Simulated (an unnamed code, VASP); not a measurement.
# SnIrOs in two plane-wave programs, part 2 of 2

One calculation is typed for both programs; each brings its own data sets. How far apart do they land? The cell is taken from a series of runs on this material, whose earlier steps may have relaxed, scaled, displaced or heated it; both programs get it as it stands.

VASP 6.6.1 and the unnamed code.

So far: The structure; the unnamed code: relaxation of cell and atoms, PBEsol; VASP: relaxation of cell and atoms, PBEsol.

## (3) VASP: relaxation of cell and atoms, PBEsol (continued)

Level of this step: VASP Kohn-Sham DFT of a periodic cell, PBEsol, VASP PAW PBE potentials, recommended; plane waves and PAW (Ir, Os, Sn_d) (VASP).

Numbers of over 12 decimals in the logs are rounded to 6 here.

From OUTCAR (step 3):

```text
 ion  position               nearest neighbor table
   1  0.667  0.333  0.000-   3 3.04   3 3.04   2 3.04   2 3.04   3 3.04   3 3.04   2 3.04   2 3.04
                             2 3.04   2 3.04   3 3.04   3 3.04
   2  0.000  0.000  0.500-   3 2.29   3 2.29   3 2.29   1 3.04   1 3.04   1 3.04   1 3.04   1 3.04
                             1 3.04
   3  0.333  0.667  0.500-   2 2.29   2 2.29   2 2.29   1 3.04   1 3.04   1 3.04   1 3.04   1 3.04
                             1 3.04

----------------------------------------------------------------------------------------

  volume of cell :      54.3241

  direct lattice vectors                    reciprocal lattice vectors
     3.967000000  0.000000000  0.000000000     0.252079657  0.145538258  0.000000000
    -1.983500000  3.435522777  0.000000000     0.000000000  0.291076516  0.000000000
     0.000000000  0.000000000  3.986000000     0.000000000  0.000000000  0.250878073

 Following reciprocal coordinates:
            Coordinates               Weight
  0.000000  0.000000  0.000000      1.000000
  0.125000 -0.000000  0.000000      6.000000
  0.250000 -0.000000  0.000000      6.000000
  0.375000  0.000000  0.000000      6.000000
  0.500000 -0.000000  0.000000      3.000000
  0.125000  0.125000  0.000000      6.000000
  0.250000  0.125000  0.000000     12.000000
  0.375000  0.125000  0.000000     12.000000
  0.250000  0.250000  0.000000      6.000000
  0.375000  0.250000  0.000000      6.000000
  0.000000  0.000000  0.142857      2.000000
  0.125000 -0.000000  0.142857     12.000000
  0.250000 -0.000000  0.142857     12.000000
  0.375000  0.000000  0.142857     12.000000
  0.500000 -0.000000  0.142857      6.000000
  0.125000  0.125000  0.142857     12.000000
  0.250000  0.125000  0.142857     24.000000
  0.375000  0.125000  0.142857     24.000000
  0.250000  0.250000  0.142857     12.000000
  0.375000  0.250000  0.142857     12.000000
  0.000000  0.000000  0.285714      2.000000
[...]
8       5.1768      2.00000
      9       5.8468      2.00000
     10       6.6376      2.00000
     11       7.1347      2.00000
     12       7.2205      2.00000
     13       8.0464      2.00000
     14       8.4229      2.00000
     15       9.8499      1.99774
     16       9.9560      1.98128
     17      10.2401      0.52975
     18      11.8859      0.00000
     19      13.6479      0.00000

 k-point    15 :       0.5000   -0.0000    0.1429
  band No.  band energies     occupation
      1     -11.6285      2.00000
      2     -11.2355      2.00000
      3     -11.2066      2.00000
      4     -11.2043      2.00000
      5     -11.2036      2.00000
      6       0.0593      2.00000
      7       2.5169      2.00000
      8       5.0310      2.00000
      9       6.1282      2.00000
     10       6.7570      2.00000
     11       7.0038      2.00000
     12       7.2045      2.00000
     13       7.8963      2.00000
     14       8.4473      2.00000
     15       9.5185      2.00000
     16       9.7244      1.99982
     17      10.1132      1.64036
     18      11.7639      0.00000
     19      13.8512      0.00000

 k-point    16 :       0.1250    0.1250    0.1429
  band No.  band energies     occupation
      1     -11.6371      2.00000
      2     -11.2081      2.00000
      3     -11.2051      2.00000
      4     -11.2046      2.00000
      5     -11.1969      2.00000
      6      -1.1373      2.00000
      7       3.8429      2.00000
      8       5.1966      2.00000
      9       5.3781      2.00000
     10       6.7528      2.00000
     11       6.9853      2.00000
     12       7.4900      2.00000
     13       8.2580      2.00000
     14       8.3624      2.00000
     15      10.3187      0.13924
     16      10.3989      0.02968
     17      11.7901      0.00000
     18      11.9216      0.00000
     19      13.6029      0.00000

 k-point    17 :       0.2500    0.1250    0.1429
  band No.  band energies     occupation
      1     -11.6321      2.00000
      2     -11.2221      2.00000
      3     -11.2063      2.00000
      4     -11.2054      2.00000
      5     -11.2015      2.00000
      6      -0.5549      2.00000
      7       3.2164      2.00000
      8       5.2144      2.00000
      9       5.6267      2.00000
     10       6.6438      2.00000
     11       7.0076      2.00000
     12       7.3193      2.00000
     13       8.0597      2.00000
     14       8.4820      2.00000
     15       9.9370      1.98717
     16      10.1965      0.92580
     17      10.5578      0.00125
     18      11.5005      0.00000
     19      14.3396      0.00000

 [... further k-points ...]

------------------------ aborting loop because EDIFF is reached ----------------------------------------

  FORCE on cell =-STRESS in cart. coord.  units (eV):
  Direction    XX          YY          ZZ          XY          YZ          ZX
  --------------------------------------------------------------------------------------
  augment   237.27165   237.27167   235.20511     0.00001     0.00000     0.00000
  -------------------------------------------------------------------------------------
  Total        0.0092302      0.0092302      0.0097889      0.0000000      0.0000000     -0.0000000
  in kB        0.3039331      0.3039331      0.3223301      0.0000000      0.0000000     -0.0000000
  external PRESSURE =       0.3100654 kB  Pullay stress =       0.0000000 kB

 VOLUME and BASIS-vectors are now :
 -----------------------------------------------------------------------------
  energy-cutoff  :      600.00
  volume of cell :       48.66
      direct lattice vectors                 reciprocal lattice vectors
     4.455403353 -0.000000000  0.000000000     0.224446570  0.129584288 -0.000000000
    -2.227701676  3.858492488 -0.000000000     0.000000000  0.259168575  0.000000000
     0.000000000 -0.000000000  2.830330450    -0.000000000  0.000000000  0.353315635

 POSITION                                       TOTAL-FORCE (eV/Angst)
 -----------------------------------------------------------------------------------
      2.22770      1.28616      0.00000        -0.000000      0.000000      0.000000
      2.22770      3.85849      1.41517        -0.000000      0.000000     -0.000000
     -0.00000      2.57233      1.41517         0.000000     -0.000000     -0.000000
 -----------------------------------------------------------------------------------
    total drift:                                0.000001     -0.000001     -0.000000

  FREE ENERGIE OF THE ION-ELECTRON SYSTEM (eV)
  ---------------------------------------------------
  free  energy   TOTEN  =       -24.5195011223 eV

  energy  without entropy=      -24.4797988664  energy(sigma->0) =      -24.49964999

 reached required accuracy - stopping structural energy minimisation

[... 7 further parts left out ...]
```

CONTCAR:

```
SnIrOs
   1.00000000000000
     4.4554033528168544   -0.0000000000000000    0.0000000000000000
    -2.2277016764084272    3.8584924878979208   -0.0000000000000000
     0.0000000000000000   -0.0000000000000000    2.8303304497503614
  Ir              Os              Sn
     1     1     1
Direct
     0.6666666670000012    0.3333333329999988    0.0000000000000000
     1.0000000000000000    1.0000000000000000    0.5000000000000000
     0.3333333329999988    0.6666666670000012    0.5000000000000000
```

## (4) Side by side

Known differences besides the potentials themselves: the data sets hold 47 valence electrons in the unnamed code (on its PAW soft_1 files) and 31 in VASP; the cutoff is 420 eV in the unnamed code and 600 eV in VASP; the unnamed code makes its cores anew for this functional, VASP keeps those of its PBE data sets; the unnamed code adds a Pulay correction to the stress that steers its cell, VASP none. Total energies have different zeros and are not compared.

Compared:

```csv
quantity,unnamed code,VASP,difference
volume (Å³),48.57,48.66,-0.18 %
"edge a after relaxation, in the typed setting (Å)",4.454,4.455,-0.04 %
"edge c after relaxation, in the typed setting (Å)",2.828,2.830,-0.10 %
```

## (5) Results

```json
{
 "difference in volume (relaxation of cell and atoms, PBEsol)": "-0.18 %"
}
```

**Reading.** The difference in volume is -0.18 % (relaxation of cell and atoms, PBEsol), within the 1.2 % picked in this series as the mark of a large difference, as far as the stopping tolerances let one tell. The data sets hold unlike numbers of valence electrons (47 in the unnamed code and 31 in VASP), so part of the differences may come from the potentials. How closely two codes agree says nothing of how well the functional describes the real material.

Run times and hardware (cell relaxation, PBEsol, SnIrOs, 3 atoms, k-mesh 8×8×7), on shared hosts:

| program | cutoff | hardware | wall time |
| --- | --- | --- | --- |
| VASP | 600 eV | 1 MPI rank of an x86-64 processor (model not recorded) | not given |
| unnamed code | 420 eV | 4 threads of Arm Neoverse V2 | 17 s |

[Lines on the potential files, build, host, timing and source positions are cut from VASP's logs without a mark.]

[Logs are printed without paths, hosts, clocks, repeated set-up lines and the standing remarks that a program may print on its own settings, such as how far it seeks lower states.]

[Hosts, paths, dates, database ids (printed as entryN), source tags and the programs' standing remarks are cut or masked in the printed files.]

[VASP runs that did not converge can be left out without a line of their own.]
